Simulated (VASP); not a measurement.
## Results of a VASP single-point calculation on Li3Bi (strained cubic alkali pnictide (D0_3 / full Heusler))

POSCAR

```
Li Bi
 1.0000000000000000
    -0.0335069462000000    3.3171876702000000    3.3171876702000000
     3.3171876702000000   -0.0335069462000000    3.3171876702000000
     3.3171876702000000    3.3171876702000000   -0.0335069462000000
 Li  Bi
   3   1
Cartesian
  1.6502170985500000  1.6502170985500000  1.6502170985500000
  4.9506512956500011  4.9506512956500011  4.9506512956500002
  3.3004341971000000  3.3004341971000000  3.3004341971000000
  0.0000000000000000  0.0000000000000000  0.0000000000000000
```

The gap between bands v and c is 0.77 eV. The least direct gap is 1.69 eV.

Band v is the last that the valence electrons fill when counted band by band, and c is the next. Levels in eV from the top of v:

```tsv
point	v−1	v	c	c+1
Γ	-0.10	0.00	1.69	3.27
X	-2.38	-2.29	0.77	3.41
K	-3.10	-1.97	1.57	4.75
L	-0.81	-0.81	2.10	2.44
W	-3.03	-2.63	2.82	3.73
```

Task: Which of these levels of theory gave these results?
A. PBE
B. HSE06
C. PBEsol
D. PBE0
E. PBE with spin–orbit coupling
F. LDA
G. r²SCAN

Result: G.

The INCAR was:

```
NELM = 120
NSW = 0
EDIFF = 1E-7
NBANDS = 20
ISMEAR = 0
ALGO = Normal
LREAL = .FALSE.
LASPH = .TRUE.
METAGGA = R2SCAN
ISIF = 2
PREC = Accurate
ENCUT = 520
LCHARG = .FALSE.
SIGMA = 0.01
LWAVE = .FALSE.
IBRION = -1
```

Time and hardware: the r2SCAN single point behind this (4 atoms in its input) took 2.7 min (wall time) on one MPI rank of Intel Xeon Platinum 8488C. The command was `mpirun -np 1 vasp_std`. The host was shared, so the time is rough.
